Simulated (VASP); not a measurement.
# PbSeS in VASP: notebook

The runs below take PbSeS through single point, with PBE+D3(BJ).

Program: VASP 6.6.1. These are calculated values, not measurements. Logs are shortened: lines on timing, memory, paths and dates and some standing lists are left out, and cuts for length are marked.

## (1) The structure

The cell holds a slab with vacuum, 3 atoms: a = 3.883 Å, b = 3.883 Å, c = 32.000 Å, α = 90.00°, β = 90.00°, γ = 120.00°.

The cell was built by a generator and needn't be a form met in nature.

## (2) Single point, PBE+D3(BJ)

INCAR

```
SYSTEM = PbSeS
PREC = Accurate
ENCUT = 520
EDIFF = 1E-6
ISMEAR = 0
SIGMA = 0.01
LREAL = .FALSE.
LASPH = .TRUE.
NELM = 100
ALGO = Fast
ISIF = 2
LWAVE = .FALSE.
LCHARG = .FALSE.
LDIPOL = .TRUE.
IDIPOL = 3
DIPOL = 0.5 0.5 0.500
GGA = PE
IVDW = 12
NBANDS = 20
```

KPOINTS

```
Automatic mesh
0
G
  12 12 1
  0 0 0
```

POSCAR

```
PbSeS
1.0
    3.8827518436      0.0000000000      0.0000000000
   -1.9413759218      3.3625617331      0.0000000000
    0.0000000000      0.0000000000     32.0000000000
Pb S Se
1 1 1
Direct
    0.0000000000      0.0000000000      0.5016894329
    0.3333333333      0.6666666667      0.5496163446
    0.6666666667      0.3333333333      0.4486942226
```

Potentials or basis: VASP PAW PBE potentials, release 64 (Pb_d, S, Se).

Started as:

```console
> cat potpaw_PBE.64/Pb_d/POTCAR potpaw_PBE.64/S/POTCAR potpaw_PBE.64/Se/POTCAR > POTCAR
> mpirun -np 1 vasp_std > vasp.out
```

OUTCAR:

```text
SYSTEM = PbSeS
   PREC = Accurate
   ENCUT = 520
   EDIFF = 1E-6
   ISMEAR = 0
   LREAL = .FALSE.
   LASPH = .TRUE.
   NELM = 100
   ISIF = 2
   GGA = PE
   IVDW = 12
 IVDW          = 12

 ion  position               nearest neighbor table
   1  0.000  0.000  0.502-   2 2.72   2 2.72   2 2.72   3 2.81   3 2.81   3 2.81
   2  0.333  0.667  0.550-   1 2.72   1 2.72   1 2.72
   3  0.667  0.333  0.449-   1 2.81   1 2.81   1 2.81

  LATTYP: Found a hexagonal cell.
 ALAT       =     3.8827518436
 C/A-ratio  =     8.2415774402

  Lattice vectors:

 A1 = (   3.8827518436,   0.0000000000,   0.0000000000)
 A2 = (  -1.9413759218,   3.3625617331,   0.0000000000)
 A3 = (   0.0000000000,   0.0000000000,  32.0000000000)

Analysis of symmetry for initial positions (statically):
=====================================================================
 Subroutine PRICEL returns:
 Original cell was already a primitive cell.

 Routine SETGRP: Setting up the symmetry group for a
 hexagonal supercell.

 Subroutine GETGRP returns: Found  6 space group operations
 (whereof  6 operations were pure point group operations)
 out of a pool of 24 trial point group operations.

The static configuration has the point symmetry C_3v.

Analysis of symmetry for dynamics (positions and initial velocities):
=====================================================================
 Subroutine PRICEL returns:
 Original cell was already a primitive cell.

 Routine SETGRP: Setting up the symmetry group for a
 hexagonal supercell.

 Subroutine GETGRP returns: Found  6 space group operations
 (whereof  6 operations were pure point group operations)
 out of a pool of 24 trial point group operations.

The dynamic configuration has the point symmetry C_3v.

 Subroutine INISYM returns: Found  6 space group operations
 (whereof  6 operations are pure point group operations),
 and found     1 'primitive' translations

----------------------------------------------------------------------------------------

                                     Primitive cell

  volume of cell :     417.7918

  direct lattice vectors                    reciprocal lattice vectors
     3.882751844  0.000000000  0.000000000     0.257549295  0.148696155  0.000000000
    -1.941375922  3.362561733  0.000000000     0.000000000  0.297392310  0.000000000
     0.000000000  0.000000000 32.000000000     0.000000000  0.000000000  0.031250000

  length of vectors
     3.882751844  3.882751844 32.000000000     0.297392310  0.297392310  0.031250000

  position of ions in fractional coordinates (direct lattice)
     0.000000000  0.000000000  0.501689433
     0.333333333  0.666666667  0.549616345
     0.666666667  0.333333333  0.448694223

  ion indices of the primitive-cell ions
   primitive index   ion index
                 1           1
                 2           2
                 3           3

----------------------------------------------------------------------------------------

 KPOINTS: Automatic mesh

Automatic generation of k-mesh.
 Grid dimensions read from file:
 generate k-points for:   12   12    1

 Generating k-lattice:

  Cartesian coordinates                     Fractional coordinates (reciprocal lattice)
     0.021462441  0.012391346  0.000000000     0.083333333 -0.000000000  0.000000000
     0.000000000  0.024782692  0.000000000     0.000000000  0.083333333  0.000000000
     0.000000000  0.000000000  0.031250000     0.000000000  0.000000000  1.000000000

  Length of vectors
     0.024782692  0.024782692  0.031250000

  Shift w.r.t. Gamma in fractional coordinates (k-lattice)
     0.000000000  0.000000000  0.000000000

 Subroutine IBZKPT returns following result:
 ===========================================

 Found     19 irreducible k-points:

 Following reciprocal coordinates:
            Coordinates               Weight
  0.000000  0.000000  0.000000      1.000000
  0.083333  0.000000  0.000000      6.000000
  0.166667  0.000000  0.000000      6.000000
  0.250000  0.000000  0.000000      6.000000
  0.333333  0.000000  0.000000      6.000000
  0.416667  0.000000  0.000000      6.000000
[... 11 lines left out ...]
  0.333333  0.250000  0.000000     12.000000
  0.333333  0.333333  0.000000      2.000000
   k-points           NKPTS =     19   k-points in BZ     NKDIM =     19   number of bands    NBANDS=     20
   number of dos      NEDOS =    301   number of ions     NIONS =      3
   total plane-waves  NPLWV = 216000
   dimension x,y,z NGX =    30 NGY =   30 NGZ =  240
   dimension x,y,z NGXF=    60 NGYF=   60 NGZF=  480
   ions per type =               1   1   1
   NGX,Y,Z   is equivalent  to a cutoff of  12.84, 12.84, 12.47 a.u.
   NGXF,Y,Z  is equivalent  to a cutoff of  25.69, 25.69, 24.94 a.u.
 SYSTEM =  PbSeS
   PREC   = accura    normal or accurate (medium, high low for compatibility)
   ISTART =      0    job   : 0-new  1-cont  2-samecut
   ICHARG =      2    charge: 1-file 2-atom 10-const
   ISPIN  =      1    spin polarized calculation?
   LNONCOLLINEAR =      F non collinear calculations
   LSORBIT =      F    spin-orbit coupling
   LASPH  =      T    aspherical Exc in radial PAW
   ENCUT  =  520.0 eV  38.22 Ry    6.18 a.u.   7.22  7.22 59.50*2*pi/ulx,y,z
   NELM   =    100;   NELMIN=  2; NELMDL= -5     # of ELM steps
   EDIFF  = 0.1E-05   stopping-criterion for ELM
   LREAL  =      F    real-space projection
   EDIFFG = 0.1E-04   stopping-criterion for IOM
   NSW    =      0    number of steps for IOM
   IBRION =     -1    ionic relax: 0-MD 1-quasi-New 2-CG
   NFREE  =      0    steps in history (QN), initial steepest desc. (CG)
   ISIF   =      2    stress and relaxation
   ISYM   =      2    0-nonsym 1-usesym 2-fastsym
   POTIM  = 0.5000    time-step for ionic-motion
   TEBEG  =    0.0;   TEEND  =   0.0 temperature during run
   PSTRESS=    0.0 pullay stress
   NELECT =      26.0000    total number of electrons
   NUPDOWN=      -1.0000    fix difference up-down
   EMIN   =  10.00;   EMAX   =-10.00  energy-range for DOS
   EFERMI =   0.00;   METHOD = LEGACY
   ISMEAR =     0;   SIGMA  =   0.01  broadening in eV -4-tet -1-fermi 0-gaus
   EFERMI_NEDOS =   21; number of points for ismear=-14 and -15
   IALGO  =     68    algorithm
   IMIX   =      4    mixing-type and parameters
     AMIX     =   0.40;   BMIX     =  1.00
     AMIX_MAG =   1.60;   BMIX_MAG =  1.00
  volume/ion in A,a.u.               =     139.26       939.80
  Fermi-wavevector in a.u.,A,eV,Ry     =   0.648753  1.225965  5.726425  0.420880
  Thomas-Fermi vector in A             =   1.717487
   LORBIT       =      0    0 simple, 1 ext, 2 COOP (PROOUT), +10 PAW based schemes
   GGA     = PE    functional components
   LHFCALC =     F    Hartree Fock is set to
   AEXX    =    0.0000 exact exchange contribution
   IVDW    =    12    specifies the selected vdW correction
   LEPSILON=     F    determine dielectric tensor
   LRPA    =     F    only Hartree local field effects (RPA)
 non-spin polarized calculation
 RMM-DIIS sequential band-by-band and
 Gauss-broadening in eV      SIGMA  =   0.01
  energy-cutoff  :      520.00
  volume of cell :      417.79
 maximum number of plane-waves:     11295
 NGX is ok and might be reduce to    30
   NGX = 15   NGY = 15   NGZ =119

 dipolmoment           0.000000      0.000000     -0.006466 electrons x Angstroem

 number of electron      25.9999997 magnetization

 dipolmoment           0.000000      0.000000      0.025363 electrons x Angstroem

 Free energy of the ion-electron system (eV)
  ---------------------------------------------------
  ext. energy  EPLUGINS =         0.00000000
  ---------------------------------------------------
  free energy    TOTEN  =       -11.09106607 eV

  energy without entropy =      -11.09106607  energy(sigma->0) =      -11.09106607

 E-fermi :  -4.1377     XC(G=0):  -2.1308

 val. band max:       -4.2563953359   @ k =   0.0000   0.0000   0.0000
 cond. band min:      -4.0598361097   @ k =   0.5000   0.0000   0.0000
 fundamental gap:      0.1965592262
 Fermi energy:        -4.1376674120

 k-point     1 :       0.0000    0.0000    0.0000
  band No.  band energies     occupation
      1     -20.7399      2.00000
      2     -20.7399      2.00000
      3     -20.6839      2.00000
      4     -20.6391      2.00000
      5     -20.6391      2.00000
      6     -17.6496      2.00000
[... 12 lines left out ...]
     19       1.6593      0.00000
     20       1.8682      0.00000

 k-point     2 :       0.0833    0.0000    0.0000
  band No.  band energies     occupation
      1     -20.7505      2.00000
      2     -20.7335      2.00000
      3     -20.6787      2.00000
      4     -20.6453      2.00000
      5     -20.6391      2.00000
      6     -17.5826      2.00000
[... 12 lines left out ...]
     19       1.7782      0.00000
     20       1.9760      0.00000

 k-point     3 :       0.1667    0.0000    0.0000
  band No.  band energies     occupation
      1     -20.7828      2.00000
      2     -20.7174      2.00000
      3     -20.6683      2.00000
      4     -20.6550      2.00000
      5     -20.6379      2.00000
      6     -17.3845      2.00000
[... 12 lines left out ...]
     19       2.0616      0.00000
     20       2.2751      0.00000

 k-point     4 :       0.2500    0.0000    0.0000
  band No.  band energies     occupation
      1     -20.8304      2.00000
      2     -20.7007      2.00000
      3     -20.6784      2.00000
      4     -20.6389      2.00000
      5     -20.6306      2.00000
      6     -17.0682      2.00000
[... 314 lines left out ...]
 k-point    18 :       0.3333    0.2500    0.0000
  band No.  band energies     occupation
      1     -20.8578      2.00000
      2     -20.7709      2.00000
      3     -20.6642      2.00000
      4     -20.6291      2.00000
      5     -20.6022      2.00000
      6     -15.8281      2.00000
[... 12 lines left out ...]
     19       4.1559      0.00000
     20       4.4157      0.00000

 k-point    19 :       0.3333    0.3333    0.0000
  band No.  band energies     occupation
      1     -20.8225      2.00000
      2     -20.8114      2.00000
      3     -20.6449      2.00000
      4     -20.6430      2.00000
      5     -20.6059      2.00000
      6     -15.6786      2.00000
[... 12 lines left out ...]
     19       4.2663      0.00000
     20       4.4185      0.00000

------------------------ aborting loop because EDIFF is reached ----------------------------------------

 vacuum level on the upper side and lower side of the slab       (xc-potential included)         0.147        -0.180

 Edisp (eV)   -0.69794

 E8    (eV) :    -0.3251

  FORCE on cell =-STRESS in cart. coord.  units (eV):
  Direction    XX          YY          ZZ          XY          YZ          ZX
  --------------------------------------------------------------------------------------
  -------------------------------------------------------------------------------------
  Total      -0.02514    -0.02514    -0.01358    -0.00000     0.00000    -0.00000
  in kB      -0.09641    -0.09641    -0.05207    -0.00000     0.00000    -0.00000
  external pressure =       -0.08 kB  Pullay stress =        0.00 kB

 VOLUME and BASIS-vectors are now :
 -----------------------------------------------------------------------------
  energy-cutoff  :      520.00
  volume of cell :      417.79
      direct lattice vectors                 reciprocal lattice vectors
     3.882751844  0.000000000  0.000000000     0.257549295  0.148696155  0.000000000
    -1.941375922  3.362561733  0.000000000     0.000000000  0.297392310  0.000000000
     0.000000000  0.000000000 32.000000000     0.000000000  0.000000000  0.031250000

 POSITION                                       TOTAL-FORCE (eV/Angst)
 -----------------------------------------------------------------------------------
      0.00000      0.00000     16.05406        -0.000000     -0.000000      0.013873
     -0.00000      2.24171     17.58772         0.000000      0.000000     -0.004088
      1.94138      1.12085     14.35822        -0.000000     -0.000000     -0.009784
 -----------------------------------------------------------------------------------
    total drift:                                0.000000      0.000000      0.000404

  FREE ENERGIE OF THE ION-ELECTRON SYSTEM (eV)
  ---------------------------------------------------
  free  energy   TOTEN  =       -11.7890049930 eV

  energy  without entropy=      -11.7890049930  energy(sigma->0) =      -11.78900499

 vacuum level on the upper side and lower side of the slab         2.053         1.702
```

Wall time 2.6 min (1 thread of Intel Xeon 6975P-C (Granite Rapids), shared host); peak memory 0.62 GiB.

What came out:

```yaml
Free_energy: -11.7890 eV
Largest_force: 0.014 eV/Å
Band_gap_on_the_k_mesh: 0.20 eV, indirect (least direct gap 0.56 eV)
Dispersion_energy_per_atom: -0.233 eV
```

Forces on the atoms (eV/Å):
```
Pb   0.000  0.000  0.014
S    0.000  0.000 -0.004
Se   0.000  0.000 -0.010
```

Levels at points of the mesh, in eV from the valence-band top:
```tsv
k point	band 9	band 10	band 11	band 12	band 13	band 14	band 15	band 16	band 17	band 18
(0.00, 0.00, 0.00)	-1.23	-0.86	-0.86	0.00	0.00	0.73	3.19	4.87	4.87	5.58
(0.50, 0.00, 0.00)	-4.07	-2.24	-2.17	-0.74	-0.37	0.20	4.03	5.44	5.73	6.16
```

Caveat: spin-orbit coupling is left out, which as a rule narrows the gap of such compounds by several tenths of an eV.

## (3) Single point, PBE+D3(BJ)

INCAR

```
  PREC = Accurate
  ENCUT = 520
  EDIFF = 1E-6
  ISMEAR = 0
  SIGMA = 0.01
  LREAL = False
  LASPH = True
  NELM = 100
  ALGO = Fast
  ISIF = 2
  LWAVE = False
  LCHARG = False
  LDIPOL = True
  IDIPOL = 3
  DIPOL = 0.5 0.5 0.500
  GGA = PE
  IVDW = 12
  NBANDS = 20
```

KPOINTS

```
regular mesh
0
Gamma
  12 12 1
```

POSCAR

```
PbSeS
1.0
    3.8846375291      0.0000000000      0.0000000000
   -1.9423187646      3.3641947847      0.0000000000
    0.0000000000      0.0000000000     32.0000000000
Pb S Se
1 1 1
Direct
    0.0000000000      0.0000000000      0.5017192683
    0.3333333333      0.6666666667      0.5495927619
    0.6666666667      0.3333333333      0.4486879698
```

Potentials or basis: VASP PAW PBE potentials, release 64 (Pb_d, S, Se).

Started as:

```console
> cat potpaw_PBE.64/Pb_d/POTCAR potpaw_PBE.64/S/POTCAR potpaw_PBE.64/Se/POTCAR > POTCAR
> mpirun -np 1 vasp_std > vasp.out
```

It took 2.6 min on 1 thread of Intel Xeon 6975P-C (Granite Rapids), shared host; peak memory 0.61 GiB.

It converged, with:

```yaml
Free_energy: -11.7890 eV
Largest_force: 0.006 eV/Å
Band_gap_on_the_k_mesh: 0.19 eV, indirect (least direct gap 0.56 eV)
Dispersion_energy_per_atom: -0.232 eV
```

Forces in eV/Å, atoms in the order of the input:
```
Pb   0.000  0.000 -0.006
S    0.000  0.000  0.003
Se   0.000  0.000  0.003
```

Levels at points of the mesh, in eV from the valence-band top:
```csv
k point,band 10,band 11,band 12,band 13,band 14,band 15,band 16,band 17
"(0.00, 0.00, 0.00)",-0.86,-0.86,0.00,0.00,0.72,3.19,4.87,4.87
"(0.50, 0.00, 0.00)",-2.24,-2.18,-0.74,-0.37,0.19,4.03,5.44,5.73
```

Caveat: spin-orbit coupling is left out, which as a rule narrows the gap of such compounds by several tenths of an eV.

## (4) Single point, PBE+D3(BJ)

INCAR

```
SYSTEM = PbSeS
PREC = Accurate
ENCUT = 520
EDIFF = 1E-6
ISMEAR = 0
SIGMA = 0.1
LREAL = .FALSE.
LASPH = .TRUE.
NELM = 100
ALGO = Normal
ISIF = 2
LWAVE = .FALSE.
LCHARG = .FALSE.
LDIPOL = .TRUE.
IDIPOL = 3
DIPOL = 0.5 0.5 0.500
GGA = PE
IVDW = 12
NBANDS = 20
```

KPOINTS

```
regular mesh
0
G
  6 6 1
  0 0 0
```

POSCAR is that of step 3.

Potentials or basis: VASP PAW PBE potentials, release 64 (Pb_d, S, Se).

Started as:

```console
> cat potpaw_PBE.64/Pb_d/POTCAR potpaw_PBE.64/S/POTCAR potpaw_PBE.64/Se/POTCAR > POTCAR
> mpirun -np 1 vasp_std > vasp.out
```

OUTCAR:

```text
SYSTEM = PbSeS
   PREC = Accurate
   ENCUT = 520
   EDIFF = 1E-6
   ISMEAR = 0
   LREAL = .FALSE.
   LASPH = .TRUE.
   NELM = 100
   ISIF = 2
   GGA = PE
   IVDW = 12
 IVDW          = 12

 ion  position               nearest neighbor table
   1  0.000  0.000  0.502-   2 2.72   2 2.72   2 2.72   3 2.81   3 2.81   3 2.81
   2  0.333  0.667  0.550-   1 2.72   1 2.72   1 2.72
   3  0.667  0.333  0.449-   1 2.81   1 2.81   1 2.81

  LATTYP: Found a hexagonal cell.
 ALAT       =     3.8846375291
 C/A-ratio  =     8.2375768036

  Lattice vectors:

[... 346 lines left out ...]
  --------------------------------------------------------------------------------------
  -------------------------------------------------------------------------------------
  Total      -0.02131    -0.02131    -0.00278     0.00000     0.00000     0.00000
  in kB      -0.08166    -0.08166    -0.01066     0.00000     0.00000     0.00000
  external pressure =       -0.06 kB  Pullay stress =        0.00 kB

 VOLUME and BASIS-vectors are now :
 -----------------------------------------------------------------------------
  energy-cutoff  :      520.00
  volume of cell :      418.20
      direct lattice vectors                 reciprocal lattice vectors
     3.884637529  0.000000000  0.000000000     0.257424275  0.148623975  0.000000000
    -1.942318765  3.364194785  0.000000000     0.000000000  0.297247949  0.000000000
     0.000000000  0.000000000 32.000000000     0.000000000  0.000000000  0.031250000

 POSITION                                       TOTAL-FORCE (eV/Angst)
 -----------------------------------------------------------------------------------
      0.00000      0.00000     16.05502        -0.000000      0.000000      0.012273
     -0.00000      2.24280     17.58697         0.000000      0.000000     -0.000191
      1.94232      1.12140     14.35802        -0.000000      0.000000     -0.012082
 -----------------------------------------------------------------------------------
    total drift:                                0.000000      0.000000      0.000321

  FREE ENERGIE OF THE ION-ELECTRON SYSTEM (eV)
  ---------------------------------------------------
  free  energy   TOTEN  =       -11.7789875246 eV

  energy  without entropy=      -11.7757244860  energy(sigma->0) =      -11.77735601

 vacuum level on the upper side and lower side of the slab         2.052         1.699
```

OSZICAR:

```text
N       E                     dE             d eps       ncg     rms          rms(c)
DAV:   1     0.209178095681E+03    0.20918E+03   -0.92613E+03   320   0.917E+02
DAV:   2     0.143040504431E+02   -0.19487E+03   -0.18971E+03   368   0.241E+02
DAV:   3    -0.107822896382E+02   -0.25086E+02   -0.25015E+02   376   0.948E+01
[... 14 lines left out ...]
DAV:  18    -0.110817389734E+02   -0.72890E-05   -0.38365E-07   328   0.303E-03    0.337E-03
DAV:  19    -0.110817453726E+02   -0.63992E-05   -0.29540E-07   284   0.226E-03    0.289E-03
DAV:  20    -0.110817487283E+02   -0.33557E-05   -0.73902E-08   300   0.123E-03    0.183E-03
DAV:  21    -0.110817500766E+02   -0.13483E-05   -0.18161E-08   260   0.686E-04    0.611E-04
DAV:  22    -0.110817509889E+02   -0.91227E-06   -0.13636E-08   268   0.606E-04
   1 F= -.11778988E+02 E0= -.11777356E+02  d E =-.326304E-02
```

Wall time 57 s (1 thread of Intel Xeon 6975P-C (Granite Rapids), shared host); peak memory 0.53 GiB.

Results:

```yaml
Free_energy: -11.7790 eV
Largest_force: 0.012 eV/Å
Band_gap_on_the_k_mesh: 0.20 eV, indirect (least direct gap 0.56 eV)
Dispersion_energy_per_atom: -0.232 eV
```

Forces in eV/Å, atoms in the order of the input:
```
Pb   0.000  0.000  0.012
S    0.000  0.000  0.000
Se   0.000  0.000 -0.012
```

Caveat: spin-orbit coupling is left out, which as a rule narrows the gap of such compounds by several tenths of an eV.

## (5) Summary

```csv
cell,k mesh,smearing,gap on the mesh (eV),largest force (eV/Å)
"P3m1, 139.26 Å³/atom",12 × 12 × 1,gaussian 0.01 eV,0.20,0.01
"P3m1, 139.4 Å³/atom",12 × 12 × 1,gaussian 0.01 eV,0.19,0.01
"P3m1, 139.4 Å³/atom",6 × 6 × 1,gaussian 0.1 eV,0.20,0.01
```

Alike in all rows: task single point; level PBE+D3(BJ); potentials or basis VASP PAW PBE potentials, release 64 (Pb_d, S, Se); no spin polarisation; cutoff (eV) 520.

On the cell as given the gap runs from 0.19 eV (PBE+D3(BJ)) to 0.20 eV (PBE+D3(BJ)); the meshes differ, which moves gaps too.

Caveats: spin-orbit coupling is left out, which as a rule narrows the gap of such compounds by several tenths of an eV.

Absolute energies hang on the potentials; compare differences alone.
